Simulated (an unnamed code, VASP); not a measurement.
# Ge3H4 (Ge wire along [110], 6 atoms a period, H-terminated) in two plane-wave programs

Wanted: the spread between two codes on one cell, functional and k mesh. The cell is taken from a series of runs on this material, whose earlier steps may have relaxed, scaled, displaced or heated it; both programs get it as it stands.

Calculated with the unnamed code; plane waves, with VASP 6.6.1 beside it; PBE, spin-orbit coupling.

### 1. Starting point

The cell holds 14 atoms: 6 Ge and 8 H. Its edges and angles: a = 12.921 Å, b = 13.420 Å, c = 4.062 Å, α = 90.0°, β = 90.0°, γ = 90.0°. Vacuum lies along a and b. The structure's axis is c.

As a file:

```cif
data_structure
_symmetry_space_group_name_H-M 'P 1'
_symmetry_Int_Tables_number 1
_cell_length_a 12.9210
_cell_length_b 13.4200
_cell_length_c 4.0619
_cell_angle_alpha 90.000
_cell_angle_beta 90.000
_cell_angle_gamma 90.000
_cell_volume 704.34
loop_
_atom_site_label
_atom_site_type_symbol
_atom_site_fract_x
_atom_site_fract_y
_atom_site_fract_z
_atom_site_occupancy
Ge1 Ge 0.44261 0.34604 0.00000 1
Ge2 Ge 0.54584 0.50002 0.00000 1
Ge3 Ge 0.33840 0.32683 0.50000 1
Ge4 Ge 0.33840 0.67320 0.50000 1
Ge5 Ge 0.65373 0.50002 0.50000 1
Ge6 Ge 0.44261 0.65399 0.00000 1
H7 H 0.52287 0.25990 0.00000 1
H8 H 0.28644 0.22288 0.50000 1
H9 H 0.25099 0.40533 0.50000 1
H10 H 0.28644 0.77715 0.50000 1
H11 H 0.25099 0.59470 0.50000 1
H12 H 0.72466 0.40699 0.50000 1
H13 H 0.72466 0.59304 0.50000 1
H14 H 0.52287 0.74013 0.00000 1
```

### 2. VASP: single point, PBE, spin-orbit coupling

A single point takes one fixed geometry, so differences don't come from the geometry; what else differs is listed under the comparison.

Lines of VASP's logs that name or quote its potential files are left out.

INCAR

```
SYSTEM = Ge3H4
PREC = Accurate
ENCUT = 410
EDIFF = 1E-06
NELM = 200
ISMEAR = -1
SIGMA = 0.05
LREAL = .FALSE.
ALGO = Normal
GGA = PE
LNONCOLLINEAR = .TRUE.
MAGMOM = 0 0 0 0 0 0 0 0 0 0 0 0 0 0 0 0 0 0 0 0 0 0 0 0 0 0 0 0 0 0 0 0 0 0 0 0 0 0 0 0 0 0
NBANDS = 120
GGA_COMPAT = .FALSE.
LASPH = .TRUE.
LSORBIT = .TRUE.
LORBIT = 11
LWAVE = .FALSE.
LCHARG = .FALSE.
ISIF = 2
EFERMI = MIDGAP
KPAR = 4
```

POSCAR

```
Ge3H4
1.0
   12.9210000000      0.0000000000      0.0000000000
    0.0000000000     13.4200000000      0.0000000000
    0.0000000000      0.0000000000      4.0619297768
Ge H
6 8
Direct
    0.4426082330      0.3460435760      0.0000000000
    0.5458416060      0.5000150670      0.0000000000
    0.3384026300      0.3268276310      0.5000000000
    0.3384026300      0.6732025030      0.5000000000
    0.6537259590      0.5000150670      0.5000000000
    0.4426082330      0.6539865580      0.0000000000
    0.5228679540      0.2599031100      0.0000000000
    0.2864377380      0.2228753740      0.5000000000
    0.2509890150      0.4053320580      0.5000000000
    0.2864377380      0.7771547600      0.5000000000
    0.2509890150      0.5946980760      0.5000000000
    0.7246613610      0.4069917965      0.5000000000
    0.7246613610      0.5930383375      0.5000000000
    0.5228679540      0.7401270240      0.0000000000
```

KPOINTS

```
Automatic mesh
0
Gamma
1 1 13
0 0 0
```

Potentials, in the order of the species: Ge_d and H (PBE family, release 64).

Launch:

```sh
mpirun -np 4 vasp_ncl
```

Numbers of over 12 decimals in the logs are rounded to 6 here.

Output:

```text
[banner, memory and clock lines left out]
running    4 mpi-ranks, on    1 nodes
 distrk:  each k-point on    1 cores,    4 groups
 distr:  one band on    1 cores,    1 groups

 POSCAR found type information on POSCAR GeH
 POSCAR found :  2 types and      14 ions
 LDA part: xc-table for (Slater+PW92), standard interpolation
 POSCAR, INCAR and KPOINTS ok, starting setup
 FFT: planning ... GRIDC
 FFT: planning ... GRID_SOFT
 FFT: planning ... GRID
 WAVECAR not read
 entering main loop
       N       E                     dE             d eps       ncg     rms          rms(c)
DAV:   1     0.797905525631E+03    0.79791E+03   -0.39445E+04  1928   0.176E+03
DAV:   2     0.799215435060E+02   -0.71798E+03   -0.68646E+03  2200   0.423E+02
DAV:   3    -0.462883892875E+02   -0.12621E+03   -0.12536E+03  2256   0.186E+02
DAV:   4    -0.545993339366E+02   -0.83109E+01   -0.82768E+01  2032   0.566E+01
DAV:   5    -0.549400400684E+02   -0.34071E+00   -0.34060E+00  2472   0.108E+01    0.997E+00
DAV:   6    -0.533916664013E+02    0.15484E+01   -0.64380E-01  2000   0.684E+00    0.565E+00
DAV:   7    -0.526794224423E+02    0.71224E+00   -0.20425E+00  1952   0.639E+00    0.984E-01
DAV:   8    -0.526643198776E+02    0.15103E-01   -0.28174E-01  2024   0.514E+00    0.669E-01
DAV:   9    -0.526524007697E+02    0.11919E-01   -0.57907E-02  2104   0.267E+00    0.383E-01
DAV:  10    -0.526446593525E+02    0.77414E-02   -0.16489E-02  2096   0.147E+00    0.218E-01
DAV:  11    -0.526442192592E+02    0.44009E-03   -0.85397E-03  1976   0.193E+00    0.119E-01
DAV:  12    -0.526443914441E+02   -0.17218E-03   -0.34865E-03  2024   0.103E+00    0.113E-01
DAV:  13    -0.526449496441E+02   -0.55820E-03   -0.21839E-03  2280   0.324E-01    0.319E-02
DAV:  14    -0.526454333720E+02   -0.48373E-03   -0.64241E-04  2008   0.188E-01    0.352E-02
[...]
DAV:  18    -0.526469336670E+02   -0.37972E-03   -0.26949E-05  1840   0.585E-02    0.695E-03
DAV:  19    -0.526471790191E+02   -0.24535E-03   -0.26935E-05  1920   0.203E-02    0.351E-03
DAV:  20    -0.526472292605E+02   -0.50241E-04   -0.60568E-06  1528   0.392E-02    0.165E-03
DAV:  21    -0.526472500241E+02   -0.20764E-04   -0.31296E-06  1392   0.163E-02    0.101E-03
DAV:  22    -0.526472533449E+02   -0.33208E-05   -0.59967E-07  1448   0.171E-02    0.646E-04
DAV:  23    -0.526472549284E+02   -0.15835E-05   -0.19936E-07  1264   0.328E-03    0.309E-04
DAV:  24    -0.526472561015E+02   -0.11731E-05   -0.14680E-07  1344   0.344E-03    0.188E-04
DAV:  25    -0.526472564062E+02   -0.30476E-06   -0.28544E-08  1336   0.390E-03
   1 F= -.52647256E+02 E0= -.52647256E+02  d E =-.705982E-10  mag=     0.0000     0.0000     0.0000
```

Hardware: 4 MPI ranks of Intel Xeon Platinum 8259CL at 2.50GHz (Skylake/Cascade Lake), shared host.

From OUTCAR (step 2):

```text
ion  position               nearest neighbor table
   1  0.443  0.346  0.000-   7 1.55   3 2.45   3 2.45   2 2.46
   2  0.546  0.500  0.000-   1 2.46   6 2.46   5 2.46   5 2.46
   3  0.338  0.327  0.500-   9 1.54   8 1.55   1 2.45   1 2.45
   4  0.338  0.673  0.500-  11 1.54  10 1.55   6 2.45   6 2.45
   5  0.654  0.500  0.500-  12 1.55  13 1.55   2 2.46   2 2.46
   6  0.443  0.654  0.000-  14 1.55   4 2.45   4 2.45   2 2.46
   7  0.523  0.260  0.000-   1 1.55
   8  0.286  0.223  0.500-   3 1.55
   9  0.251  0.405  0.500-   3 1.54
  10  0.286  0.777  0.500-   4 1.55
  11  0.251  0.595  0.500-   4 1.54
  12  0.725  0.407  0.500-   5 1.55
  13  0.725  0.593  0.500-   5 1.55
  14  0.523  0.740  0.000-   6 1.55

  LATTYP: Found a simple orthorhombic cell.
 ALAT       =     4.0619297768
 B/A-ratio  =     3.1810003397
 C/A-ratio  =     3.3038483522

 Subroutine GETGRP returns: Found  4 space group operations
 (whereof  2 operations were pure point group operations)

The static configuration has the point symmetry C_1h.
 The point group associated with its full space group is C_2v.

 Found      7 irreducible k-points:

   k-points           NKPTS =      7   k-points in BZ     NKDIM =      7   number of bands    NBANDS=    120

   dimension x,y,z NGX =    90 NGY =   90 NGZ =   28
   dimension x,y,z NGXF=   180 NGYF=  180 NGZF=   56

   ENCUT  =  410.0 eV  30.13 Ry    5.49 a.u.  21.33 22.16  6.71*2*pi/ulx,y,z

   NELECT =      92.0000    total number of electrons

 k-points in reciprocal lattice and weights: Automatic mesh
   0.00000000  0.00000000  0.00000000       0.077
   0.00000000  0.00000000  0.07692308       0.154
   0.00000000  0.00000000  0.15384615       0.154
   0.00000000  0.00000000  0.23076923       0.154
   0.00000000  0.00000000  0.30769231       0.154
   0.00000000  0.00000000  0.38461538       0.154
   0.00000000  0.00000000  0.46153846       0.154

 average (electrostatic) potential at core
       1 -81.4720       2 -81.5053       3 -81.4473       4 -81.4473       5 -81.4466
       6 -81.4720       7 -39.2958       8 -39.3315       9 -39.3250      10 -39.3315
      11 -39.3250      12 -39.3107      13 -39.3107      14 -39.2958

 E-fermi :  -2.1066

 k-point     1 :       0.0000    0.0000    0.0000
  band No.  band energies     occupation
    ...
     88      -4.2952      1.00000
     89      -3.7229      1.00000
     90      -3.7229      1.00000
     91      -3.2405      1.00000
     92      -3.2405      1.00000
     93      -0.9727      0.00000
     94      -0.9727      0.00000
     95      -0.9231      0.00000
     96      -0.9231      0.00000
     97      -0.9176      0.00000
    ...

 k-point     2 :       0.0000    0.0000    0.0769
  band No.  band energies     occupation
    ...
     88      -4.1640      1.00000
     89      -4.0643      1.00000
     90      -4.0573      1.00000
     91      -3.6339      1.00000
     92      -3.6330      1.00000
     93      -0.5554      0.00000
     94      -0.5484      0.00000
     95      -0.4906      0.00000
     96      -0.4823      0.00000
     97      -0.4788      0.00000
    ...

 k-point     3 :       0.0000    0.0000    0.1538
  band No.  band energies     occupation
    ...
     88      -4.5128      1.00000
     89      -4.3226      1.00000
     90      -4.3123      1.00000
     91      -4.1956      1.00000
     92      -4.1736      1.00000
     93       0.1254      0.00000
     94       0.1411      0.00000
     95       0.2940      0.00000
     96       0.3135      0.00000
     97       0.3464      0.00000
    ...

  Total       -0.8544572     -0.8677936     -0.7637985      0.0000000      0.0000000      0.0000000
  in kB       -1.9436579     -1.9739946     -1.7374341      0.0000000      0.0000000      0.0000000
  external PRESSURE =      -1.8850289 kB  Pullay stress =       0.0000000 kB

  energy-cutoff  :      410.00
  volume of cell :      704.34
      direct lattice vectors                 reciprocal lattice vectors
    12.921000000  0.000000000  0.000000000     0.077393391  0.000000000  0.000000000
     0.000000000 13.420000000  0.000000000     0.000000000  0.074515648  0.000000000
     0.000000000  0.000000000  4.061929777     0.000000000  0.000000000  0.246188402

 POSITION                                       TOTAL-FORCE (eV/Angst)
 -----------------------------------------------------------------------------------
      5.71894      4.64390      0.00000         0.009451     -0.016586      0.000000
      7.05282      6.71020      0.00000         0.001561     -0.000000      0.000000
      4.37250      4.38603      2.03096        -0.025121     -0.001497      0.000000
      4.37250      9.03438      2.03096        -0.025121      0.001497      0.000000
      8.44679      6.71020      2.03096         0.020121     -0.000000      0.000000
      5.71894      8.77650      0.00000         0.009451      0.016586      0.000000
      6.75598      3.48790      0.00000        -0.013230      0.015075      0.000000
      3.70106      2.99099      2.03096         0.014024      0.020172      0.000000
      3.24303      5.43956      2.03096         0.017033     -0.014806      0.000000
      3.70106     10.42942      2.03096         0.014024     -0.020172      0.000000
      3.24303      7.98085      2.03096         0.017033      0.014806      0.000000
      9.36335      5.46183      2.03096        -0.012997      0.018103      0.000000
      9.36335      7.95857      2.03096        -0.012997     -0.018103      0.000000
      6.75598      9.93250      0.00000        -0.013230     -0.015075      0.000000
 -----------------------------------------------------------------------------------
    total drift:                               -0.005559      0.000004      0.000000

  FREE ENERGIE OF THE ION-ELECTRON SYSTEM (eV)
  ---------------------------------------------------
  free  energy   TOTEN  =       -52.6472564062 eV

  energy  without entropy=      -52.6472564062  energy(sigma->0) =      -52.64725641

 Spin-Orbit-Coupling matrix elements
 Ion:    1  E_soc:     -0.0176191
 Ion:    2  E_soc:     -0.0178279
 Ion:    3  E_soc:     -0.0174613
 Ion:    4  E_soc:     -0.0174613
 Ion:    5  E_soc:     -0.0174812
 Ion:    6  E_soc:     -0.0176191
 Ion:    7  E_soc:      0.0000000
 Ion:    8  E_soc:      0.0000000
 Ion:    9  E_soc:      0.0000000
 Ion:   10  E_soc:      0.0000000
 Ion:   11  E_soc:      0.0000000
 Ion:   12  E_soc:      0.0000000
 Ion:   13  E_soc:      0.0000000
 Ion:   14  E_soc:      0.0000000

 total charge
# of ion       s       p       d       tot
------------------------------------------
    1        1.095   1.338  10.032  12.465
    2        1.107   1.281  10.016  12.403
    3        1.086   1.389  10.048  12.523
    4        1.086   1.389  10.048  12.523
    5        1.089   1.374  10.048  12.510
    6        1.095   1.338  10.032  12.465
    7        0.538   0.012   0.000   0.550
    8        0.539   0.012   0.000   0.552
    9        0.542   0.012   0.000   0.554
   10        0.539   0.012   0.000   0.552
   11        0.542   0.012   0.000   0.554
   12        0.539   0.012   0.000   0.552
   13        0.539   0.012   0.000   0.552
   14        0.538   0.012   0.000   0.550
--------------------------------------------------
tot         10.875   8.206  60.223  79.303

 magnetization (x)
# of ion       s       p       d       tot
------------------------------------------
    1        0.000   0.000   0.000   0.000
    2        0.000   0.000   0.000   0.000
    3        0.000   0.000   0.000   0.000
    4        0.000   0.000   0.000   0.000
    5        0.000   0.000   0.000   0.000
    6        0.000   0.000   0.000   0.000
    7        0.000   0.000   0.000   0.000
    8        0.000   0.000   0.000   0.000
    9        0.000   0.000   0.000   0.000
   10        0.000   0.000   0.000   0.000
   11        0.000   0.000   0.000   0.000
   12        0.000   0.000   0.000   0.000
   13        0.000   0.000   0.000   0.000
   14        0.000   0.000   0.000   0.000
--------------------------------------------------
tot          0.000   0.000   0.000   0.000

 magnetization (y)
# of ion       s       p       d       tot
------------------------------------------
    1        0.000   0.000   0.000   0.000
    2        0.000   0.000   0.000   0.000
    3        0.000   0.000   0.000   0.000
    4        0.000   0.000   0.000   0.000
    5        0.000   0.000   0.000   0.000
    6        0.000   0.000   0.000   0.000
    7        0.000   0.000   0.000   0.000
    8        0.000   0.000   0.000   0.000
    9        0.000   0.000   0.000   0.000
   10        0.000   0.000   0.000   0.000
   11        0.000   0.000   0.000   0.000
   12        0.000   0.000   0.000   0.000
   13        0.000   0.000   0.000   0.000
   14        0.000   0.000   0.000   0.000
--------------------------------------------------
tot          0.000   0.000   0.000   0.000

 magnetization (z)
# of ion       s       p       d       tot
------------------------------------------
    1       -0.000  -0.000   0.000  -0.000
    2        0.000   0.000   0.000   0.000
    3       -0.000  -0.000   0.000  -0.000
    4        0.000   0.000  -0.000   0.000
    5        0.000   0.000   0.000   0.000
    6        0.000   0.000  -0.000   0.000
    7       -0.000  -0.000   0.000  -0.000
    8        0.000  -0.000   0.000   0.000
    9        0.000   0.000   0.000   0.000
   10       -0.000   0.000   0.000  -0.000
   11       -0.000  -0.000   0.000  -0.000
   12        0.000   0.000   0.000   0.000
   13       -0.000  -0.000   0.000  -0.000
   14        0.000   0.000   0.000   0.000
--------------------------------------------------
tot          0.000   0.000   0.000   0.000

[... 3 further parts left out ...]
```

[end of part 1 of 2]

[Lines on the potential files, build, host, timing and source positions are cut from VASP's logs without a mark.]

[Logs are printed without paths, hosts, clocks, repeated set-up lines and the standing remarks that a program may print on its own settings, such as how far it seeks lower states.]

[Hosts, paths, dates, database ids (printed as entryN), source tags and the programs' standing remarks are cut or masked in the printed files.]

[VASP runs that did not converge can be left out without a line of their own.]
